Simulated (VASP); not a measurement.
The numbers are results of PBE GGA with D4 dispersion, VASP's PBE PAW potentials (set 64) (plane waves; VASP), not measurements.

A VASP calculation is set up with these files.

**POSCAR**
```
ZrN
3.1973720
  0.0000000000   0.7071068625   0.7071068625
  0.7071068625   0.0000000000   0.7071068625
  0.7071068625   0.7071068625   0.0000000000
Zr N
1 1
Cartesian
  0.0000000000   0.0000000000   0.0000000000
  0.7071068625   0.7071068625   0.7071068625
```

**INCAR**
```
! general
SYSTEM =ZrN
PREC   =Accurate
ENCUT  =520
LREAL  =.FALSE.
LASPH  =.TRUE.

! electronic loop
EDIFF  =1E-7
NELM   =100
ALGO   =Normal
LMAXMIX=4

! smearing
ISMEAR =1
SIGMA  =0.1

! functional
GGA    =PE
IVDW   =13

! ions
ISIF   =2

! output
LWAVE  =.FALSE.
LCHARG =.FALSE.
```

### KPOINTS
```
Regular mesh
0
Gamma
14 14 14
```

POTCAR, in this order: Zr_sv N (PBE.64 set). Program: vasp_std.

Output of the run:

OSZICAR:
```
       N       E                     dE             d eps       ncg     rms          rms(c)
DAV:   1     0.130249531349E+03    0.13025E+03   -0.95826E+03  2496   0.142E+03
DAV:   2    -0.170791273258E+02   -0.14733E+03   -0.13982E+03  2932   0.375E+02
DAV:   3    -0.235298606499E+02   -0.64507E+01   -0.63316E+01  3476   0.755E+01
DAV:   4    -0.237680067974E+02   -0.23815E+00   -0.23802E+00  3324   0.132E+01
DAV:   5    -0.237726978116E+02   -0.46910E-02   -0.46904E-02  3472   0.165E+00    0.242E+01
DAV:   6    -0.203822479846E+02    0.33904E+01   -0.17129E+01  3032   0.342E+01    0.102E+01
DAV:   7    -0.203360188462E+02    0.46229E-01   -0.10862E+00  3324   0.848E+00    0.702E+00
DAV:   8    -0.203244174139E+02    0.11601E-01   -0.18193E-01  2912   0.403E+00    0.109E+00
DAV:   9    -0.203181531225E+02    0.62643E-02   -0.48190E-02  3148   0.146E+00    0.418E-01
DAV:  10    -0.203180450347E+02    0.10809E-03   -0.35885E-03  2876   0.706E-01    0.216E-01
DAV:  11    -0.203180310407E+02    0.13994E-04   -0.23009E-04  2900   0.188E-01    0.357E-02
DAV:  12    -0.203180276233E+02    0.34174E-05   -0.51200E-06  3484   0.246E-02    0.842E-03
DAV:  13    -0.203180277606E+02   -0.13732E-06   -0.40912E-07  2876   0.736E-03    0.111E-03
DAV:  14    -0.203180276920E+02    0.68615E-07   -0.30619E-08  1668   0.187E-03
   1 F= -.20911736E+02 E0= -.20911414E+02  d E =-.967457E-03
```

File OUTCAR:
```
------------------------ aborting loop because EDIFF is reached ----------------------------------------
  Edisp (eV):   -0.59371
  FORCE on cell =-STRESS in cart. coord.  units (eV):
  Direction    XX          YY          ZZ          XY          YZ          ZX
  --------------------------------------------------------------------------------------
  Total       1.22274     1.22274     1.22274     0.00000    -0.00000     0.00000
  in kB      84.75806    84.75806    84.75806     0.00000    -0.00000     0.00000
  external pressure =       84.76 kB  Pullay stress =        0.00 kB
  volume of cell :       23.11
      direct lattice vectors                 reciprocal lattice vectors
     0.000000000  2.260883683  2.260883683    -0.221152465  0.221152465  0.221152465
     2.260883683  0.000000000  2.260883683     0.221152465 -0.221152465  0.221152465
     2.260883683  2.260883683  0.000000000     0.221152465  0.221152465 -0.221152465
  FREE ENERGIE OF THE ION-ELECTRON SYSTEM (eV)
  ---------------------------------------------------
  free  energy   TOTEN  =       -20.9117363339 eV

  energy  without entropy=      -20.9107688767  energy(sigma->0) =      -20.91141385
```
(Selected blocks of OUTCAR.)

The compound is ZrN in the rock salt structure. This cell is one point of a volume scan, at 0.97 of the reference volume. The electron count is odd and the run is not spin-polarised, which forces a metal.
